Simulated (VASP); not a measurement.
Output of a VASP run:

**OSZICAR**
```
       N       E                     dE             d eps       ncg     rms          rms(c)
DAV:   1     0.785682137611E+02    0.78568E+02   -0.70533E+03   696   0.116E+03
DAV:   2     0.198041273664E+00   -0.78370E+02   -0.73824E+02   860   0.208E+02
DAV:   3    -0.418428278826E+01   -0.43823E+01   -0.43567E+01   984   0.459E+01
DAV:   4    -0.436589998447E+01   -0.18162E+00   -0.18142E+00  1080   0.882E+00
DAV:   5    -0.436932217437E+01   -0.34222E-02   -0.34220E-02   932   0.115E+00    0.155E+01
DAV:   6    -0.422098551674E+01    0.14834E+00   -0.29166E-01   860   0.277E+00    0.943E+00
DAV:   7    -0.422087488449E+01    0.11063E-03   -0.29515E-01  1004   0.316E+00    0.105E+00
DAV:   8    -0.421815087717E+01    0.27240E-02   -0.37793E-02   860   0.944E-01    0.271E-01
DAV:   9    -0.421844276970E+01   -0.29189E-03   -0.12456E-03   908   0.265E-01    0.779E-02
DAV:  10    -0.421860334477E+01   -0.16058E-03   -0.15283E-04   892   0.934E-02    0.301E-02
DAV:  11    -0.421863245805E+01   -0.29113E-04   -0.33939E-05   860   0.458E-02    0.262E-02
DAV:  12    -0.421863306520E+01   -0.60715E-06   -0.19264E-06   996   0.770E-03    0.757E-03
DAV:  13    -0.421863317532E+01   -0.11012E-06   -0.53615E-07   868   0.427E-03    0.778E-04
DAV:  14    -0.421863315661E+01    0.18712E-07   -0.33500E-08   584   0.132E-03
   1 F= -.42186332E+01 E0= -.42186332E+01  d E =0.000000E+00
```

### OUTCAR
```
------------------------ aborting loop because EDIFF is reached ----------------------------------------
  FORCE on cell =-STRESS in cart. coord.  units (eV):
  Direction    XX          YY          ZZ          XY          YZ          ZX
  --------------------------------------------------------------------------------------
  Total       -0.0019815     -0.0019815     -0.0019815      0.0000000      0.0000000     -0.0000000
  in kB       -0.0425898     -0.0425898     -0.0425898      0.0000000      0.0000000     -0.0000000
  external PRESSURE =      -0.0425898 kB  Pullay stress =       0.0000000 kB
  volume of cell :       74.54
      direct lattice vectors                 reciprocal lattice vectors
     0.000000000  3.340356757  3.340356757    -0.149684610  0.149684610  0.149684610
     3.340356757  0.000000000  3.340356757     0.149684610 -0.149684610  0.149684610
     3.340356757  3.340356757  0.000000000     0.149684610  0.149684610 -0.149684610
 POSITION                                       TOTAL-FORCE (eV/Angst)
 -----------------------------------------------------------------------------------
      0.00000      0.00000      0.00000         0.000000      0.000000     -0.000000
      3.34036      3.34036      3.34036         0.000000      0.000000      0.000000
 -----------------------------------------------------------------------------------
    total drift:                                0.000000      0.000000      0.000000
  FREE ENERGIE OF THE ION-ELECTRON SYSTEM (eV)
  ---------------------------------------------------
  free  energy   TOTEN  =        -4.2186331566 eV

  energy  without entropy=       -4.2186331566  energy(sigma->0) =       -4.21863316

 total charge

# of ion       s       p       d       tot
------------------------------------------
    1        2.008   5.739   0.189   7.935
    2        1.339   2.155   0.004   3.498
--------------------------------------------------
tot          3.347   7.893   0.193  11.433
```
(Selected blocks of OUTCAR.)

POSCAR:
```
SrTe
1
    0.0000000000     3.3403567569     3.3403567569
    3.3403567569    -0.0000000000     3.3403567569
    3.3403567569     3.3403567569    -0.0000000000
Sr Te
1 1
Direct
  0.0000000000   0.0000000000   0.0000000000
  0.5000000000   0.5000000000   0.5000000000
```

### Question
Write an INCAR and KPOINTS that could have produced this output.

### Answer
This is not unique; one that fits is the input of the run itself, optB88-vdW, plane waves, VASP's PBE PAW potentials (set 64).

INCAR:
```
# general
SYSTEM    =  SrTe
PREC      =  Accurate
ENCUT     =  520   # plane-wave cut-off (eV)
LREAL     =  .False.
LASPH     =  .True.   # aspherical one-centre terms

# electronic loop
EDIFF     =  1E-7   # SCF stop (eV)
NELM      =  100   # most electronic steps
ALGO      =  Normal   # blocked Davidson
LMAXMIX   =  4

# smearing
ISMEAR    =  -5   # tetrahedra, Bloechl

# functional
GGA       =  BO
LUSE_VDW  =  .True.
AGGAC     =  0.0
PARAM1    =  0.1833333333
PARAM2    =  0.22

# ions
ISIF      =  2

# output
LWAVE     =  .False.
LCHARG    =  .True.
LORBIT    =  11
NEDOS     =  601
```

**KPOINTS**
```
Automatic mesh
0
Gamma
8 8 8
0 0 0
```

POTCAR, in this order: Sr_sv Te (PBE.64 set). Program: vasp_std.

The compound is SrTe in the rock salt structure. It was relaxed first.
